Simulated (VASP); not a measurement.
The input files of a VASP run:

**INCAR**
```
SYSTEM = EuO
PREC = Accurate
ENCUT = 520
EDIFF = 1E-6
NELM = 25
ALGO = VeryFast
LREAL = .FALSE.
LASPH = .TRUE.
ISMEAR = 0
SIGMA = 0.05
GGA = PE
LMAXMIX = 6
LWAVE = .FALSE.
LCHARG = .FALSE.
ISIF = 2
HFSCREEN = 0.2
AEXX = 0.25
LHFCALC = .TRUE.
PRECFOCK = Fast
ISYM = 3
```

**KPOINTS**
```
Automatic mesh
0
Gamma
2 2 2
0 0 0
```

File POSCAR:
```
EuO
1
    0.0000000000     2.6214000000     2.6214000000
    2.6214000000     0.0000000000     2.6214000000
    2.6214000000     2.6214000000     0.0000000000
Eu O
1 1
Direct
  0.0000000000   0.0000000000   0.0000000000
  0.5000000000   0.5000000000   0.5000000000
```

POTCAR, in this order: Eu_2 O (PBE.64 set). Program: vasp_std.

The resulting files:

### standard output
```
 POSCAR found type information on POSCAR EuO
 POSCAR found :  2 types and       2 ions
 Reading from existing POTCAR
 Reading from existing POTCAR
 LDA part: xc-table for (Slater+PW92), standard interpolation
 POSCAR, INCAR and KPOINTS ok, starting setup
 WAVECAR not read
 entering main loop
       N       E                     dE             d eps       ncg     rms          rms(c)
RMM:   1    -0.141820721912E+04   -0.14182E+04   -0.42581E+03    33   0.102E+03
RMM:   2    -0.153196438503E+04   -0.11376E+03   -0.11077E+03    33   0.340E+02
RMM:   3    -0.153653209781E+04   -0.45677E+01   -0.88852E+01    33   0.371E+02
RMM:   4    -0.154247516964E+04   -0.59431E+01    0.68767E+00    33   0.360E+02
RMM:   5    -0.153490161774E+04    0.75736E+01    0.11308E+02    33   0.383E+02
RMM:   6    -0.154653398889E+04   -0.11632E+02   -0.74874E+01    33   0.366E+02
RMM:   7    -0.155145299678E+04   -0.49190E+01   -0.45694E+01    33   0.320E+02
RMM:   8    -0.155249035516E+04   -0.10374E+01   -0.98192E+00    33   0.321E+02
RMM:   9    -0.157035241716E+04   -0.17862E+02   -0.14519E+02   116   0.319E+02
RMM:  10    -0.158724850141E+04   -0.16896E+02   -0.92463E+01   119   0.943E+01
RMM:  11    -0.158687994996E+04    0.36855E+00   -0.30448E+01   122   0.362E+01
RMM:  12    -0.158580345725E+04    0.10765E+01   -0.94041E+00   125   0.219E+01    0.147E+01
RMM:  13     0.656173259552E+02    0.16514E+04   -0.26009E+01   114   0.394E+01    0.104E+01
RMM:  14     0.635351130816E+02   -0.20822E+01   -0.48083E+00   118   0.205E+01    0.509E+00
RMM:  15     0.645004136731E+02    0.96530E+00   -0.36956E+00   127   0.127E+01    0.321E+00
RMM:  16     0.646303336105E+02    0.12992E+00   -0.32588E+00   126   0.120E+01    0.199E+00
RMM:  17     0.645411401648E+02   -0.89193E-01   -0.34249E+00   129   0.116E+01    0.137E+00
RMM:  18     0.645679404635E+02    0.26800E-01   -0.32961E+00   131   0.118E+01    0.834E-01
RMM:  19     0.645597496184E+02   -0.81908E-02   -0.35477E+00   131   0.117E+01    0.607E-01
RMM:  20     0.645616272962E+02    0.18777E-02   -0.36368E+00   131   0.119E+01    0.339E-01
RMM:  21     0.645767972572E+02    0.15170E-01   -0.38322E+00   132   0.117E+01    0.312E-01
RMM:  22     0.645480932289E+02   -0.28704E-01   -0.40087E+00   132   0.121E+01    0.178E-01
RMM:  23     0.645876594641E+02    0.39566E-01   -0.39757E+00   132   0.119E+01    0.238E-01
RMM:  24     0.645499797454E+02   -0.37680E-01   -0.42528E+00   132   0.123E+01    0.149E-01
RMM:  25     0.645914355113E+02    0.41456E-01   -0.40530E+00   132   0.119E+01

 -----------------------------------------------------------------------------
|                                                                             |
|           W    W    AA    RRRRR   N    N  II  N    N   GGGG   !!!           |
|           W    W   A  A   R    R  NN   N  II  NN   N  G    G  !!!           |
|           W    W  A    A  R    R  N N  N  II  N N  N  G       !!!           |
|           W WW W  AAAAAA  RRRRR   N  N N  II  N  N N  G  GGG   !            |
|           WW  WW  A    A  R   R   N   NN  II  N   NN  G    G                |
|           W    W  A    A  R    R  N    N  II  N    N   GGGG   !!!           |
|                                                                             |
|     The electronic self-consistency was not achieved in the given           |
|     number of steps (NELM). The forces and other quantities evaluated       |
|     might not be reliable so examine the results carefully. If you find     |
|     spurious results, we suggest increasing NELM, if you were close to      |
|     convergence or switching to a different ALGO or adjusting the           |
|     density mixing parameters otherwise.                                    |
|                                                                             |
 -----------------------------------------------------------------------------

   1 F= 0.64591436E+02 E0= 0.64591436E+02  d E =-.162417E-14
```

### OUTCAR
```
------------------------ aborting loop EDIFF was not reached (unconverged)  ----------------------------
  FORCE on cell =-STRESS in cart. coord.  units (eV):
  Direction    XX          YY          ZZ          XY          YZ          ZX
  --------------------------------------------------------------------------------------
  Total      -20.4757858    -20.4757858    -20.4757858      0.0000000     -0.0000000      0.0000000
  in kB     -910.5866505   -910.5866505   -910.5866505      0.0000000     -0.0000000      0.0000000
  external PRESSURE =    -910.5866505 kB  Pullay stress =       0.0000000 kB
  volume of cell :       36.03
      direct lattice vectors                 reciprocal lattice vectors
     0.000000000  2.621400000  2.621400000    -0.190737774  0.190737774  0.190737774
     2.621400000  0.000000000  2.621400000     0.190737774 -0.190737774  0.190737774
     2.621400000  2.621400000  0.000000000     0.190737774  0.190737774 -0.190737774
  FREE ENERGIE OF THE ION-ELECTRON SYSTEM (eV)
  ---------------------------------------------------
  free  energy   TOTEN  =        64.5914355113 eV

  energy  without entropy=       64.5914355113  energy(sigma->0) =       64.59143551

  exchange ACFDT corr.  =         0.00000000  see jH, gK, PRB 81, 115126
```
(Selected blocks of OUTCAR.)

From input and log, find the fault in this run and mend it.

The cause: a hybrid functional was run with ALGO = VeryFast. The run did not converge; its last values are not results. Against the sound run, the energy per atom (σ→0) goes up by 39.870 eV/atom; the pressure falls by 75.73 GPa; the band gap decreases by 2.30 eV. To mend it, set ALGO = Normal.

The mended run (HSE06 screened hybrid, plane waves, VASP's PBE PAW potentials (set 64)) converges, and its OSZICAR ends with
```
   1 F= -.15148451E+02 E0= -.15148451E+02  d E =-.143471E-13
```

The compound is EuO in the rock salt structure. The cell was not relaxed at this level. The 4f electrons are frozen in the core of the lanthanide potential, so 4f levels, which can set the real gap, and their magnetism are missing.
